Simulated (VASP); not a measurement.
Band gaps of ZnCl2 (space group P4_2/nmc) from VASP (PAW), without and with spin-orbit coupling. Semilocal levels are at their own relaxed cell, hybrids and mBJ at PBE's; 0.00 means no gap at that level. Without a dispersion term in the relaxation, distances and binding between the weakly bound layers, chains or molecules are unreliable, and so is what depends on them.

The cell of the LDA run:

```yaml
crystal:
  lattice:
    - [3.58647, 0.00000, 0.00000]
    - [0.00000, 3.58647, 0.00000]
    - [0.00000, 0.00000, 10.15932]
  atoms:
    - { symbol: Zn, position: [0.00000, 0.00000, 0.00000] }
    - { symbol: Zn, position: [0.50000, 0.50000, 0.50000] }
    - { symbol: Cl, position: [0.50000, 0.00000, 0.13255] }
    - { symbol: Cl, position: [0.50000, 0.00000, 0.63255] }
    - { symbol: Cl, position: [0.00000, 0.50000, 0.36745] }
    - { symbol: Cl, position: [0.00000, 0.50000, 0.86745] }
```

```json
[
 {"level": "LDA", "gap without SOC (eV)": "3.66", "gap with SOC (eV)": "[?]", "shift (eV)": "[?]"},
 {"level": "PBEsol", "gap without SOC (eV)": "3.80", "gap with SOC (eV)": "[?]", "shift (eV)": "[?]"}
]
```

Fill in the missing entries.

- LDA, gap with SOC (eV): 3.62
- LDA, shift (eV): -0.03 (from the unrounded gaps)
- PBEsol, gap with SOC (eV): 3.77
- PBEsol, shift (eV): -0.03

Only levels that ran to the end are used. Left out are those held back, those with too coarse a band path, GW runs whose mesh misses a band edge, hybrids' fits of cells that aren't cubic and levels without matching references; a question may draw on a part of the rest.

The structure comes from a computed database's ZnCl2 entry (P4_2/nmc); how it stands against other phases isn't given here.
